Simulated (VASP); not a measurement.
```xyz
2
Lattice="2.9720 0.0000 0.0000 -1.4860 2.5739 0.0000 0.0000 0.0000 2.8997" Properties=species:S:1:pos:R:3 pbc="T T T"
Nb     1.4860     0.8580     1.4498
N      0.0000     1.7159     0.0000
```

Computed with r2SCAN meta-GGA, VASP's PBE PAW potentials (set 64) (plane waves; VASP 6.6.1). Run with 520 eV cut-off, 13×13×11 Γ-centred mesh, first-order Methfessel-Paxton smearing of 0.10 eV, potentials Nb_sv N.

Energy and stress use the plane-wave basis of the starting cell.

The ions, cell shape and volume are relaxed. Give the cell that the relaxation ends in.

```xyz
2
Lattice="2.9531 0.0000 0.0000 -1.4766 2.5575 0.0000 0.0000 0.0000 2.8759" Properties=species:S:1:pos:R:3 pbc="T T T"
Nb     1.4766     0.8525     1.4380
N      0.0000     1.7050     0.0000
```
Space group P-6m2 (187), at a tolerance of 0.03 Å.

How do energy and volume change from the first to the last step?

The energy (σ→0) changes by -5.0 meV/atom and the volume by -2.1 %, in 4 ionic steps.

| step | E(σ→0) (eV) | max force (eV/Å) | pressure (GPa) | volume (Å³) |
|---|---|---|---|---|
| 1 | -36.7010 | 0.000 | -6.73 | 22.18 |
| 2 | -36.6577 | 0.000 | 17.44 | 20.72 |
| 3 | -36.7110 | 0.000 | -0.13 | 21.73 |
| 4 | -36.7110 | 0.000 | 0.01 | 21.72 |

The structure comes from a computed database's NbN entry (P-6m2); how it stands against other phases isn't given here. This run relaxes it. Symmetry was kept, so distortions that lower it aren't found.
